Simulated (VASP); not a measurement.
Wanted: the native input for a VASP 6.6.1 run.

* Task: single point
* Functional: r2SCAN
* Potentials or basis: VASP PAW PBE potentials, release 64 (O, Cd, S)
* Cutoff: 520 eV
* k mesh: 6 × 6 × 6
* Occupations: fermi-dirac, width 0.02 eV
* Spin: no spin polarisation
* Dipole correction: no
* Further INCAR settings: ALGO = Normal; EDIFF = 1e-07; NBANDS = 26

The system is Cd2SO.

```
CELL_PARAMETERS angstrom
3.91897 0.07740 0.00000
0.07740 3.91897 0.00000
0.00000 0.00000 5.28804
ATOMIC_POSITIONS crystal
O 0.00000 0.00000 0.00000
Cd 0.00000 0.50000 0.79685
Cd 0.50000 0.00000 0.20315
S 0.50000 0.50000 0.50000
```

The cell was built by a generator and needn't be a form met in nature.

The cell isn't the ideal one: shear_xy strain +4.0%.

These files were run (other wordings do the same):

POSCAR

```
Cd2SO
1.0
    3.9189704198      0.0773996658      0.0000000000
    0.0773996658      3.9189704198      0.0000000000
    0.0000000000      0.0000000000      5.2880413550
O Cd S
1 2 1
Direct
    0.0000000000      0.0000000000      0.0000000000
    0.0000000000      0.5000000000      0.7968472863
    0.5000000000      0.0000000000      0.2031527137
    0.5000000000      0.5000000000      0.5000000000
```

INCAR.step1

```
PREC = Accurate
ENCUT = 520
ISMEAR = -1
SIGMA = 0.02
LREAL = F
LASPH = T
NELM = 100
NBANDS = 26
GGA = PE
ALGO = Normal
EDIFF = 1E-4
LWAVE = T
LCHARG = F
```

INCAR.step2

```
PREC = Accurate
ENCUT = 520
EDIFF = 1E-7
ISMEAR = -1
SIGMA = 0.02
LREAL = F
LASPH = T
NELM = 100
ALGO = Normal
ISIF = 2
LWAVE = F
LCHARG = T
METAGGA = R2SCAN
LMIXTAU = T
LELF = T
LVHAR = T
NBANDS = 26
ISTART = 1
```

KPOINTS

```
regular mesh
0
Gamma
  6 6 6
```

Potentials or basis: VASP PAW PBE potentials, release 64 (O, Cd, S).

Command:

```sh
$ cat potpaw_PBE.64/O/POTCAR potpaw_PBE.64/Cd/POTCAR potpaw_PBE.64/S/POTCAR > POTCAR
$ cp INCAR.step1 INCAR
$ mpirun -np 1 vasp_std > vasp.out
$ cp INCAR.step2 INCAR
$ mpirun -np 1 vasp_std > vasp.out
```

Results of the run:

```json
{"Pressure": "0.7 GPa", "Largest force": "0.047 eV/Å", "Band gap on the k mesh": "0.30 eV, direct"}
```

Caveat: the PAW data sets were made with another functional, which shifts forces and pressure a little.

Run time: 3.5 min on 1 thread of AMD EPYC 9R45 (Zen 5), on a shared host, peak memory 0.22 GiB.
